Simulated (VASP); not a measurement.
Calculation: r2SCAN meta-GGA, VASP's PBE PAW potentials (set 64) (plane waves; VASP).

The input files of a VASP run:

### POSCAR
```
Bi
1
    4.2826385871    -2.2679719750     0.0430880206
    4.2826385871     2.2679719750     0.0430880206
    3.0440736657     0.0000000000     3.7709630212
Bi
2
Direct
  0.2323728293   0.2323728293   0.2323728293
  0.7676271707   0.7676271707   0.7676271707
```

INCAR:
```
SYSTEM=Bi
PREC=Accurate; ENCUT=400; LREAL=.False.
LASPH=.True.
EDIFF=1E-6; NELM=100; ALGO=Normal
LMAXMIX=4; LMIXTAU=.True.
ISMEAR=0; SIGMA=0.05
METAGGA=R2SCAN
IBRION=2; NSW=60; ISIF=3
EDIFFG=-0.01
LWAVE=.False.; LCHARG=.False.
```

KPOINTS:
```
Automatic
0
Gamma
  6 6 6
```

POTCAR, in this order: Bi_d (PBE.64 set). Program: vasp_std.

What VASP printed:

### OSZICAR
```
...
DAV:   1    -0.117028473056E+03   -0.17806E-02   -0.10720E-01  1494   0.421E+00    0.232E-01
DAV:   2    -0.117026991234E+03    0.14818E-02   -0.49538E-03  1315   0.994E-01    0.986E-02
DAV:   3    -0.117026611975E+03    0.37926E-03   -0.20722E-03  1571   0.649E-01    0.120E-02
DAV:   4    -0.117026678124E+03   -0.66149E-04   -0.36207E-04  1216   0.158E-01    0.817E-03
DAV:   5    -0.117026718408E+03   -0.40284E-04   -0.13883E-05  1214   0.300E-02    0.664E-03
DAV:   6    -0.117026738247E+03   -0.19839E-04   -0.17981E-05  1216   0.461E-02    0.364E-03
DAV:   7    -0.117026740404E+03   -0.21565E-05   -0.58204E-06   987   0.206E-02    0.102E-03
DAV:   8    -0.117026740342E+03    0.62016E-07   -0.71599E-07   762   0.937E-03
   8 F= -.11702674E+03 E0= -.11702632E+03  d E =-.206257E-03
       N       E                     dE             d eps       ncg     rms          rms(c)
DAV:   1    -0.117026845903E+03   -0.10550E-03   -0.65046E-03  1827   0.717E-01    0.402E-02
DAV:   2    -0.117026805268E+03    0.40635E-04   -0.13998E-04  1381   0.187E-01    0.204E-02
DAV:   3    -0.117026788892E+03    0.16376E-04   -0.74029E-05  1359   0.124E-01    0.481E-03
DAV:   4    -0.117026786124E+03    0.27676E-05   -0.42225E-05  1216   0.642E-02    0.221E-03
DAV:   5    -0.117026800391E+03   -0.14267E-04   -0.97073E-06  1128   0.288E-02    0.758E-04
DAV:   6    -0.117026800598E+03   -0.20705E-06   -0.72573E-07   706   0.955E-03
   9 F= -.11702680E+03 E0= -.11702639E+03  d E =-.602565E-04
       N       E                     dE             d eps       ncg     rms          rms(c)
DAV:   1    -0.117027295863E+03   -0.49547E-03   -0.58672E-02  1835   0.217E+00    0.121E-01
DAV:   2    -0.117026927022E+03    0.36884E-03   -0.12575E-03  1373   0.558E-01    0.612E-02
DAV:   3    -0.117026784146E+03    0.14288E-03   -0.65905E-04  1359   0.370E-01    0.143E-02
DAV:   4    -0.117026760183E+03    0.23963E-04   -0.38158E-04  1216   0.191E-01    0.662E-03
DAV:   5    -0.117026890104E+03   -0.12992E-03   -0.87354E-05  1216   0.845E-02    0.245E-03
DAV:   6    -0.117026891133E+03   -0.10288E-05   -0.59313E-06  1008   0.222E-02    0.150E-03
DAV:   7    -0.117026886777E+03    0.43556E-05   -0.39794E-06   960   0.236E-02    0.624E-04
DAV:   8    -0.117026892715E+03   -0.59385E-05   -0.23337E-06   960   0.202E-02    0.237E-04
DAV:   9    -0.117026892800E+03   -0.84591E-07   -0.10586E-07   608   0.484E-03
  10 F= -.11702689E+03 E0= -.11702650E+03  d E =-.152458E-03
       N       E                     dE             d eps       ncg     rms          rms(c)
DAV:   1    -0.117026910348E+03   -0.17633E-04   -0.21441E-03  1835   0.412E-01    0.231E-02
DAV:   2    -0.117026897427E+03    0.12921E-04   -0.45848E-05  1360   0.107E-01    0.117E-02
DAV:   3    -0.117026892292E+03    0.51350E-05   -0.23986E-05  1359   0.700E-02    0.275E-03
DAV:   4    -0.117026891409E+03    0.88317E-06   -0.13212E-05  1216   0.340E-02    0.128E-03
DAV:   5    -0.117026895159E+03   -0.37499E-05   -0.28527E-06   960   0.146E-02    0.420E-04
DAV:   6    -0.117026895232E+03   -0.72931E-07   -0.27598E-07   617   0.654E-03
  11 F= -.11702690E+03 E0= -.11702650E+03  d E =-.154890E-03
       N       E                     dE             d eps       ncg     rms          rms(c)
DAV:   1    -0.117026995189E+03   -0.10003E-03   -0.34233E-03  1315   0.641E-01    0.459E-02
DAV:   2    -0.117026939340E+03    0.55850E-04   -0.13216E-04  1312   0.198E-01    0.271E-02
DAV:   3    -0.117026914578E+03    0.24762E-04   -0.70288E-05  1586   0.158E-01    0.518E-03
DAV:   4    -0.117026915532E+03   -0.95418E-06   -0.21168E-05  1216   0.610E-02    0.264E-03
DAV:   5    -0.117026919146E+03   -0.36144E-05   -0.48896E-06   992   0.231E-02    0.997E-04
DAV:   6    -0.117026919777E+03   -0.63102E-06   -0.18491E-06   960   0.160E-02
  12 F= -.11702692E+03 E0= -.11702653E+03  d E =-.245454E-04
       N       E                     dE             d eps       ncg     rms          rms(c)
DAV:   1    -0.117027631762E+03   -0.71262E-03   -0.30898E-02  1315   0.193E+00    0.138E-01
DAV:   2    -0.117027130778E+03    0.50098E-03   -0.11923E-03  1312   0.590E-01    0.813E-02
DAV:   3    -0.117026906623E+03    0.22415E-03   -0.63273E-04  1583   0.471E-01    0.155E-02
DAV:   4    -0.117026908584E+03   -0.19611E-05   -0.18941E-04  1216   0.177E-01    0.789E-03
DAV:   5    -0.117026941329E+03   -0.32745E-04   -0.44553E-05  1216   0.661E-02    0.279E-03
DAV:   6    -0.117026946852E+03   -0.55236E-05   -0.14608E-05  1222   0.407E-02    0.174E-03
DAV:   7    -0.117026951036E+03   -0.41832E-05   -0.37482E-06   960   0.188E-02    0.902E-04
DAV:   8    -0.117026951219E+03   -0.18353E-06   -0.49259E-07   701   0.770E-03
  13 F= -.11702695E+03 E0= -.11702657E+03  d E =-.559871E-04
       N       E                     dE             d eps       ncg     rms          rms(c)
DAV:   1    -0.117027201820E+03   -0.25078E-03   -0.98190E-03  1318   0.128E+00    0.802E-02
DAV:   2    -0.117027022133E+03    0.17969E-03   -0.48347E-04  1333   0.355E-01    0.404E-02
DAV:   3    -0.117026963033E+03    0.59101E-04   -0.22017E-04  1595   0.239E-01    0.839E-03
DAV:   4    -0.117026942447E+03    0.20586E-04   -0.75432E-05  1216   0.813E-02    0.396E-03
DAV:   5    -0.117026970087E+03   -0.27641E-04   -0.18346E-05  1216   0.350E-02    0.161E-03
DAV:   6    -0.117026969571E+03    0.51589E-06   -0.89676E-07   728   0.104E-02
  14 F= -.11702697E+03 E0= -.11702659E+03  d E =-.183522E-04
       N       E                     dE             d eps       ncg     rms          rms(c)
DAV:   1    -0.117029047783E+03   -0.20777E-02   -0.88470E-02  1318   0.386E+00    0.240E-01
DAV:   2    -0.117027420953E+03    0.16268E-02   -0.43484E-03  1333   0.106E+00    0.121E-01
DAV:   3    -0.117026884721E+03    0.53623E-03   -0.19684E-03  1592   0.713E-01    0.250E-02
DAV:   4    -0.117026702598E+03    0.18212E-03   -0.69281E-04  1216   0.244E-01    0.120E-02
DAV:   5    -0.117026969289E+03   -0.26669E-03   -0.16074E-04  1216   0.104E-01    0.499E-03
DAV:   6    -0.117026964521E+03    0.47677E-05   -0.89584E-06  1244   0.319E-02    0.306E-03
DAV:   7    -0.117026971717E+03   -0.71955E-05   -0.83974E-06  1016   0.275E-02    0.101E-03
DAV:   8    -0.117026973374E+03   -0.16570E-05   -0.10406E-06   920   0.113E-02    0.321E-04
DAV:   9    -0.117026973253E+03    0.12060E-06   -0.16269E-07   608   0.582E-03
  15 F= -.11702697E+03 E0= -.11702662E+03  d E =-.220338E-04
       N       E                     dE             d eps       ncg     rms          rms(c)
DAV:   1    -0.117027287445E+03   -0.31407E-03   -0.12997E-02  1318   0.147E+00    0.923E-02
DAV:   2    -0.117027043592E+03    0.24385E-03   -0.64142E-04  1333   0.408E-01    0.465E-02
DAV:   3    -0.117026966418E+03    0.77174E-04   -0.29032E-04  1592   0.274E-01    0.964E-03
DAV:   4    -0.117026945634E+03    0.20784E-04   -0.98326E-05  1216   0.927E-02    0.457E-03
DAV:   5    -0.117026982143E+03   -0.36509E-04   -0.23600E-05  1216   0.398E-02    0.187E-03
DAV:   6    -0.117026981134E+03    0.10091E-05   -0.12271E-06   847   0.123E-02    0.121E-03
DAV:   7    -0.117026981825E+03   -0.69062E-06   -0.12174E-06   928   0.108E-02
  16 F= -.11702698E+03 E0= -.11702662E+03  d E =-.306054E-04
       N       E                     dE             d eps       ncg     rms          rms(c)
DAV:   1    -0.117026994497E+03   -0.13363E-04   -0.16023E-02  1435   0.967E-01    0.447E-02
DAV:   2    -0.117027008025E+03   -0.13528E-04   -0.60384E-04  1680   0.300E-01    0.269E-02
DAV:   3    -0.117026955252E+03    0.52773E-04   -0.13391E-04  1262   0.173E-01    0.402E-03
DAV:   4    -0.117026976813E+03   -0.21561E-04   -0.11842E-04  1216   0.106E-01    0.365E-03
DAV:   5    -0.117026996582E+03   -0.19769E-04   -0.13103E-05  1104   0.278E-02    0.183E-03
DAV:   6    -0.117026995588E+03    0.99452E-06   -0.61332E-07   677   0.987E-03
  17 F= -.11702700E+03 E0= -.11702664E+03  d E =-.137630E-04
```

OUTCAR:
```
------------------------ aborting loop because EDIFF is reached ----------------------------------------
  FORCE on cell =-STRESS in cart. coord.  units (eV):
  Direction    XX          YY          ZZ          XY          YZ          ZX
  --------------------------------------------------------------------------------------
  Total        0.0012787      0.0074451      0.0067644      0.0000000      0.0000000     -0.0020487
  in kB        0.0279592      0.1627842      0.1479015      0.0000000      0.0000000     -0.0447948
  external PRESSURE =       0.1128816 kB  Pullay stress =       0.0000000 kB
  volume of cell :       73.28
      direct lattice vectors                 reciprocal lattice vectors
     4.315729740 -2.267914477  0.054117344     0.117049518 -0.220466867 -0.095239044
     4.315729740  2.267914477  0.054117344     0.117049518  0.220466867 -0.095239044
     3.077196218 -0.000000000  3.781897834    -0.003349857  0.000000000  0.267143168
 POSITION                                       TOTAL-FORCE (eV/Angst)
 -----------------------------------------------------------------------------------
      2.70902     -0.00000      0.90006        -0.006436      0.000000     -0.002138
      8.99964     -0.00000      2.99008         0.006436     -0.000000      0.002138
 -----------------------------------------------------------------------------------
    total drift:                               -0.000000     -0.000000     -0.000000
  FREE ENERGIE OF THE ION-ELECTRON SYSTEM (eV)
  ---------------------------------------------------
  free  energy   TOTEN  =      -117.0269955876 eV

  energy  without entropy=     -117.0262851569  energy(sigma->0) =     -117.02664037

 reached required accuracy - stopping structural energy minimisation
```
(Selected blocks of OUTCAR.)

**CONTCAR**
```
Bi
   1.00000000000000
     4.3157297403462600   -2.2679144769592052    0.0541173439406410
     4.3157297403462600    2.2679144769592052    0.0541173439406410
     3.0771962176703140   -0.0000000000000000    3.7818978342001932
  Bi
     2
Direct
     0.2313689172580753    0.2313689172580753    0.2313689172580800
     0.7686310827419247    0.7686310827419247    0.7686310827419200
```

The compound is Bi in the a7 structure. This run relaxes it. Symmetry was kept, so distortions that lower it aren't found. The start is the result of an earlier pass.
